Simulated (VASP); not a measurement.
## CrC (relaxed from the zinc blende structure, space group F-43m): computed properties

The numbers are results of PBE GGA, VASP's PBE PAW potentials (set 64) (plane waves; VASP), not measurements.

For CrC, the space group comes out as F-43m (216). The cell is a = 4.451 Å, b = 4.451 Å, c = 4.451 Å, α = 90.00°, β = 90.00°, γ = 90.00° and the volume per atom comes out as 11.03 Å³/atom. The band gap (over mesh and band path) is none (metal, semimetal or under 0.01 eV) and the cell moment is -1.75 μB. The density is 4.82 g/cm³.

```
CrC
1.0
    0.00000     2.22567     2.22567
    2.22567     0.00000     2.22567
    2.22567     2.22567     0.00000
Cr C
1 1
Cartesian
  0.00000   0.00000   0.00000
  1.11284   1.11284   1.11284
```
Starting moments (μB, in the order of the record's atoms Cr C): -1.8 0.2.

The structure was generated: CrC was put into the zinc blende type (F-43m), which need not be its known phase. It was relaxed first, which changed the volume by -28 %. Symmetry was kept, so distortions that lower it aren't found.
